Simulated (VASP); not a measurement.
# Settings for PtS₂: STM pictures by Tersoff and Hamann

PtS₂, sheet, 3 atoms in the cell. PBEsol, Tersoff-Hamann STM maps; PAW potentials S, Pt (PBE set). VASP 6.6.1.

Wanted: mean density at the tip within 15 %; corrugation within 0.06 Å.

POSCAR:
```
PtS2
1.0
    3.5432000000      0.0000000000      0.0000000000
    1.7716000000      3.0685012107      0.0000000000
    0.0000000000      0.0000000000     18.2876152000
S Pt
2 1
Direct
    0.0000000000      0.0000000000      0.4374545239
    0.6666666666      0.6666666666      0.5625454761
    0.3333333333      0.3333333333      0.5000000000
```

The series start from k mesh: 11 × 11 × 1; Cutoff ENCUT (eV): 500; SCF threshold EDIFF (eV): 1e-7; PREC: Accurate. Each series keeps the choices made before it, and each single choice may use up half of a tolerance. Times cover all steps of a run.

## k mesh

| k mesh | Mean density at the tip, largest deviation | Corrugation, largest deviation (Å) | Time (s) |
|---|---|---|---|
| 5 × 5 × 1 | 41 % | 0.065 | 102 |
| 6 × 6 × 1 | 33 % | 0.049 | 102 |
| 8 × 8 × 1 | 25 % | 0.024 | 111 |
| 11 × 11 × 1 | 10 % | 0.024 | 142 |
| 14 × 14 × 1 | 6.5 % | 0.009 | 206 |
| 19 × 19 × 1 | 9.4 % | 0.008 | 269 |
| 25 × 25 × 1 (reference) | 0 % | 0.000 | 391 |

Chosen: 25 × 25 × 1; the next looser run is off by more than half of the tolerance, so convergence isn't shown beyond this value.

## Cutoff ENCUT (eV)

| Cutoff ENCUT (eV) | Mean density at the tip, largest deviation | Corrugation, largest deviation (Å) | Time (s) |
|---|---|---|---|
| 250 | 1.4 % | 0.031 | 109 |
| 300 | 0.35 % | 0.012 | 139 |
| 350 | 0.91 % | 0.013 | 186 |
| 400 | 0.63 % | 0.012 | 234 |
| 500 | 0.63 % | 0.007 | 391 |
| 600 | 1.4 % | 0.005 | 392 |
| 750 (reference) | 0 % | 0.000 | 557 |

Chosen: 300, the loosest value from which every tighter one stays within half of the tolerance.

## SCF threshold EDIFF (eV)

| SCF threshold EDIFF (eV) | Mean density at the tip, largest deviation | Corrugation, largest deviation (Å) | Time (s) |
|---|---|---|---|
| 0.001 | 0.69 % | 0.011 | 96 |
| 0.0001 | 0.34 % | 0.000 | 110 |
| 1e-5 | 0.34 % | 0.000 | 106 |
| 1e-6 | 0.07 % | 0.000 | 127 |
| 1e-7 | 0 % | 0.000 | 139 |
| 1e-8 (reference) | 0 % | 0.000 | 140 |

Chosen: 0.001.

## PREC

| PREC | Mean density at the tip, largest deviation | Corrugation, largest deviation (Å) | Time (s) |
|---|---|---|---|
| Accurate | 0 % | 0.000 | 96 |
| Normal | 3.5 % | 0.067 | 46 |
| Single | 1.5 % | 0.064 | 73 |

Chosen: Accurate; no other choice that stays within half of the tolerance saves 30 % of the time.

## All choices together

| Input | Mean density at the tip, largest deviation | Corrugation, largest deviation (Å) | Time (s) |
|---|---|---|---|
| program defaults, k points 0.5 per Å apart (naive) | 37 % | 1.976 | 14 |
| chosen settings | 0.35 % | 0.021 | 96 |
| reference settings throughout | 0 % | 0.000 | 608 |

The chosen settings stay within the tolerance of the reference run, but the reference itself isn't shown to be converged in: k mesh.

Values of the reference run: Corrugation: 0.388, 0.15, 0.469, 0.211 Å.

## The input

INCAR.step1:
```
SYSTEM = PtS2
ALGO = Normal
EDIFF = 0.001
ENCUT = 300
GGA = PS
ISMEAR = 0
KPAR = 4
LASPH = .TRUE.
LCHARG = .FALSE.
LMAXMIX = 4
LREAL = .FALSE.
LWAVE = .TRUE.
NBANDS = 24
NELM = 120
PREC = Accurate
SIGMA = 0.02
```

INCAR.step2, as INCAR.step1 but for:
```
- KPAR = 4
- LWAVE = .TRUE.
+ EINT = -3.6650 -2.8640
+ ISTART = 1
+ LPARD = .TRUE.
+ LWAVE = .FALSE.
+ NBMOD = -2
```

INCAR.step3, as INCAR.step2 but for:
```
- EINT = -3.6650 -2.8640
+ EINT = -1.1466 -0.3456
```

INCAR.step4 to INCAR.step5 change the same tag again: EINT = -4.4650 -2.8640, -1.1466 0.4544.

KPOINTS:
```
Automatic mesh
0
Gamma
  25 25 1
  0 0 0
```

Commands (each step's output is kept before the next begins):
```
cat potpaw_PBE.64/S/POTCAR potpaw_PBE.64/Pt/POTCAR > POTCAR
cp INCAR.step1 INCAR
mpirun -np 4 vasp_std > vasp.out
cp INCAR.step2 INCAR
mpirun -np 1 vasp_std > vasp.out
mv PARCHG PARCHG.filled_states
cp INCAR.step3 INCAR
mpirun -np 1 vasp_std > vasp.out
mv PARCHG PARCHG.empty_states
cp INCAR.step4 INCAR
mpirun -np 1 vasp_std > vasp.out
mv PARCHG PARCHG.filled_states_2
cp INCAR.step5 INCAR
mpirun -np 1 vasp_std > vasp.out
mv PARCHG PARCHG.empty_states_2
```

Limits: the tip is a point and the surface isn't relaxed.

The chosen input took VASP 6.6.1 96 s on 4 cores (AMD EPYC 7571), a shared host.

## An input that fails: bias window inside the gap

It ends without the result that was asked for.

Changes against the starting input:
```
(step 2)
- NBMOD = -2
- EINT = -3.6867 -2.8857
+ NBMOD = -3
+ EINT = -0.02 0.02
+ EFERMI = MIDGAP
(step 3)
- NBMOD = -2
- EINT = -1.0762 -0.2752
+ NBMOD = -3
+ EINT = -0.02 0.02
+ EFERMI = MIDGAP
(step 4)
- NBMOD = -2
- EINT = -4.4867 -2.8857
+ NBMOD = -3
+ EINT = -0.02 0.02
+ EFERMI = MIDGAP
(step 5)
- NBMOD = -2
- EINT = -1.0762 0.5248
+ NBMOD = -3
+ EINT = -0.02 0.02
+ EFERMI = MIDGAP
```
